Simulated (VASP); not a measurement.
Consider the following.

```
MnAs
1.0
    1.78587    -3.09322     0.00000
    1.78587     3.09322     0.00000
    0.00000     0.00000     5.30428
Mn As
2 2
Cartesian
  0.00000   0.00000   2.65214
  0.00000   0.00000   0.00000
  1.78587   1.03107   1.32607
  1.78587  -1.03107   3.97821
```
Starting moments (μB, in the order of the record's atoms Mn Mn As As): 2.4 2.4 -0.1 -0.1.

The numbers are results of PBEsol GGA, VASP's PBE PAW potentials (set 64) (plane waves; VASP), not measurements. Numerical set-up: 480 eV cut-off, 10×10×6 Γ-centred mesh, first-order Methfessel-Paxton smearing of 0.10 eV, potentials Mn_pv As.

**Question.** Give the stress tensor in GPa (positive for a compressed cell).

**Answer.** 
```
1.02  0.00  0.00
0.00  1.02  0.00
0.00  0.00  1.66
```
The pressure is its mean diagonal, 1.23 GPa.

The compound is MnAs in the NiAs type structure. It was relaxed first, which changed the volume by -14 %.
